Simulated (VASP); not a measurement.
These are PBE GGA, VASP's PBE PAW potentials (set 64) (plane waves; VASP) values and carry that method's errors.

A VASP calculation is set up with these files.

KPOINTS:
```
Automatic mesh
0
Gamma
4 4 3
0.5 0.5 0.5
```

**INCAR**
```
! general
SYSTEM = Li3N
PREC   = Accurate
ENCUT  = 400   ! plane-wave cut-off (eV)
LREAL  = .FALSE.   ! projection in real space or not
LASPH  = .TRUE.   ! aspherical one-centre terms

! electronic loop
EDIFF  = 1E-6   ! SCF stop (eV)
NELM   = 100   ! most electronic steps
ALGO   = Normal

! smearing
ISMEAR = 0
SIGMA  = 0.01   ! width (eV)

! functional
GGA    = PE   ! PBE

! ions
ISIF   = 2   ! forces and stress, cell fixed

! output
LWAVE  = .FALSE.
LCHARG = .FALSE.
```

### POSCAR
```
Li3N
1
    3.6285010000     0.0000000000     0.0000000000
   -1.8142500000     3.1423740000     0.0000000000
    0.0000000000     0.0000000000     3.8746840000
Li N
3 1
Direct
  0.0000000000   0.0000000000   0.5000000000
  0.3333330000   0.6666670000   0.0000000000
  0.6666670000   0.3333330000   0.0000000000
  0.0000000000   0.0000000000   0.0000000000
```

POTCAR, in this order: Li_sv N (PBE.64 set). Program: vasp_std.

At this cut-off the stress carries a Pulay error, which pulls relaxed volumes low.

**Question.** What does the run give for the energy per atom (σ→0), pressure?

**Answer.** 
```yaml
energy per atom (σ→0): -3.914 eV/atom
pressure: -6.14 GPa
```

### OSZICAR
```
...
DAV:   8    -0.156644406271E+02    0.80697E-01   -0.35055E-01   306   0.460E+00    0.110E+00
DAV:   9    -0.156566603361E+02    0.77803E-02   -0.44527E-02   347   0.130E+00    0.363E-01
DAV:  10    -0.156577692624E+02   -0.11089E-02   -0.42076E-03   309   0.366E-01    0.940E-02
DAV:  11    -0.156575033747E+02    0.26589E-03   -0.17201E-03   336   0.190E-01    0.289E-02
DAV:  12    -0.156575175537E+02   -0.14179E-04   -0.10404E-04   355   0.714E-02    0.148E-02
DAV:  13    -0.156575151745E+02    0.23791E-05   -0.21073E-05   370   0.278E-02    0.263E-03
DAV:  14    -0.156575150701E+02    0.10448E-06   -0.89724E-07   204   0.718E-03
   1 F= -.15657515E+02 E0= -.15657515E+02  d E =-.540419E-27
```

The structure comes from a computed database's Li3N entry; how it stands against other phases isn't given here. The cell was not relaxed at this level. The k-mesh is coarse (spacing up to 0.54 per Å, 2π included), so the numbers may not be converged in it. The run is one of a series of settings (KPOINTS 4×4×3 Γ-centred mesh shifted by (0.5, 0.5, 0.5) against the base run), some of them coarse on purpose.
